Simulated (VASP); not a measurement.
Runs of VASP 6.6.1 on ReP. The structure is cubic, space group F-43m (No. 216). The conventional cell has a = 5.259 Å, b = 5.259 Å, c = 5.259 Å, α = 90.00°, β = 90.00°, γ = 90.00°. Around Re (site symmetry -43m) lie 4 P at 2.28 Å. P (site symmetry -43m) has 4 Re at 2.28 Å as nearest neighbours. The cell comes from a database or a generator and needn't be the stable form of this composition.

```tsv
cell	gap on the mesh (eV)	pressure (GPa)
F-43m, 18.18 Å³/atom	none	1.2
atom 2 (P) moved 0.2 Å along x	none	(a)
F-43m, 14.06 Å³/atom	none	82.9
F-43m, 17.46 Å³/atom	none	9.5
```

Alike in all rows: task single point; level PBEsol; potentials or basis VASP PAW PBE potentials, release 64 (Re, P); no spin polarisation; k mesh 12 × 12 × 12; cutoff (eV) 520; smearing gaussian 0.05 eV.

Q: Fill in the values left out.

A: (a) 4.6.

Caveats: the PAW data sets were made with another functional, which shifts forces and pressure a little; the pressure on the cell as given is tens of GPa (some runs).

A k mesh can miss the band edges, and the runs leave out spin-orbit coupling on Re.

A gap of «none» marks a metal or a gap under the smearing width.

Run times: 4 timed runs behind this (PBEsol single point; inputs of 2 atoms) took 21 to 79 s of wall time each, on one MPI rank of Intel Xeon 6975P-C (Granite Rapids). Launch command: `mpirun -np 1 vasp_std > vasp.out`. The hosts were shared, so the times are rough.
